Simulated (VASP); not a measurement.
ZnSe (zinc blende): the cohesive energy from VASP (plane waves, PAW) at several levels of theory. Atoms are spin-polarised in a large box without symmetry, with the spin fixed by Hund's rule, and may not be in the lowest state of each functional; no zero-point energy is added.

```json
[
 {"level": "LDA", "cohesive energy (eV/atom)": "3.39"},
 {"level": "PBE", "cohesive energy (eV/atom)": "2.57"},
 {"level": "PBEsol", "cohesive energy (eV/atom)": "2.95"},
 {"level": "r2SCAN", "cohesive energy (eV/atom)": "2.84"}
]
```

The cell of the LDA run:

```
ZnSe
1.0
    0.00000     2.78862     2.78862
    2.78862     0.00000     2.78862
    2.78862     2.78862     0.00000
Zn Se
1 1
Direct
  0.00000   0.00000   0.00000
  0.25000   0.25000   0.25000
```

Only levels that ran to the end are used. Left out are those held back, those with too coarse a band path, GW runs whose mesh misses a band edge, hybrids' fits of cells that aren't cubic and levels without matching references; a question may draw on a part of the rest.
